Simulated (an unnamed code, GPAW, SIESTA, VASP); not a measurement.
# One structure in several programs: BaRh2 (Fd-3m, 6 atoms in the cell)

Self-consistent single point.

```
CELL_PARAMETERS angstrom
      0.00000     3.95741     3.95741
      3.95741     0.00000     3.95741
      3.95741     3.95741     0.00000
ATOMIC_POSITIONS crystal
  Ba 0.50000 0.50000 0.50000
  Ba 0.75000 0.75000 0.75000
  Rh 0.12500 0.12500 0.62500
  Rh 0.12500 0.62500 0.12500
  Rh 0.12500 0.12500 0.12500
  Rh 0.62500 0.12500 0.12500
```
Moments meant for the start (each program seeds them in its own way; μB, in the order of the atoms Ba Ba Rh Rh Rh Rh): 0.0 0.0 1.0 1.0 1.0 1.0.

Shared settings, as the unnamed code writes them: kpoints.mp_grid.grid = 7 7 7; scf.occupations.method = fermi_dirac; scf.occupations.width = 0.01 Ry. Potentials and cutoffs stand in the table.

| code | model | pressure (GPa) | cutoff |
|---|---|---|---|
| unnamed code | PBEsol, default PAW files made with PBE | -5.51 | 30.9 Ry |
| VASP | PBEsol, VASP's PBE PAW potentials (set 64) | -3.91 | 300 eV |
| SIESTA | GGA PBEsol, numerical atomic orbitals DZP, PseudoDojo PBEsol standard norm-conserving potentials (rewritten from UPF to PSML) | 8.35 | grid 400 Ry |
| GPAW | PBEsol, GPAW PAW datasets PBEsol (made by gpaw-setup) | -3.56 | 600 eV |

On the unnamed code's run: the starting moments vanished: the run ended non-magnetic. The program warned that a starting moment was not kept.

The spread over the programs that give each value: pressure within 13.86 GPa.

SIESTA uses small atom-centred bases, whose incompleteness enters pressures, forces and empty levels differently from a plane-wave cutoff. The unnamed code's pressure is given at a fixed set of plane waves, as the other plane-wave codes print theirs; with its correction for the finite basis it is -5.48 GPa. In the pressure, the unnamed code (by 1.60) and SIESTA (by 12.26) lie more than 1 GPa from the median of the plane-wave programs.

On the base mesh (5 5 5) the same programs gave: the unnamed code pressure -5.62 GPa; GPAW pressure -3.67 GPa; SIESTA pressure 8.12 GPa; VASP pressure -4.01 GPa.

VASP's run is marked for a possible Pulay error in its stress at this cutoff; no cutoff test was made.

The starting cell comes from a database of computed structures (which also holds hypothetical and non-ambient phases and stackings), without a prior relaxation at this level.

Keys are those of the unnamed code.
